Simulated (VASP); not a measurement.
Collinear spin orders of HfCo (space group Pm-3m), each at the geometry relaxed in the ferromagnetic state (one order's cell is shown).

```xyz
2
Lattice="3.1556 0.0000 0.0000 0.0000 3.1556 0.0000 0.0000 0.0000 3.1556" Properties=species:S:1:pos:R:3 pbc="T T T"
Hf     0.0000     0.0000     0.0000
Co     1.5778     1.5778     1.5778
```

Level of theory: PBE GGA, VASP's PBE PAW potentials (set 64) (plane waves; VASP). Run with 400 eV cut-off, 12×12×12 Γ-centred mesh, Gaussian smearing of 0.050 eV, potentials Hf_pv Co.

The cells have different k-meshes, which leaves a few meV/atom of noise. The run has a spin-polarised start.

Which of these orders lies lowest, and by how much: moments alternating along a1 (doubled cell); ferromagnetic?

The order «ferromagnetic» lies lowest, by 7.3 meV/atom.
```json
[
 {"order": "moments alternating along a1 (doubled cell)", "energy over the lowest (meV/atom)": "7.3", "largest site moment (μB)": "0.70"},
 {"order": "ferromagnetic", "energy over the lowest (meV/atom)": "0.0", "largest site moment (μB)": "0.65"}
]
```

The structure comes from a computed database's HfCo entry (Pm-3m); how it stands against other phases isn't given here. It was relaxed first.
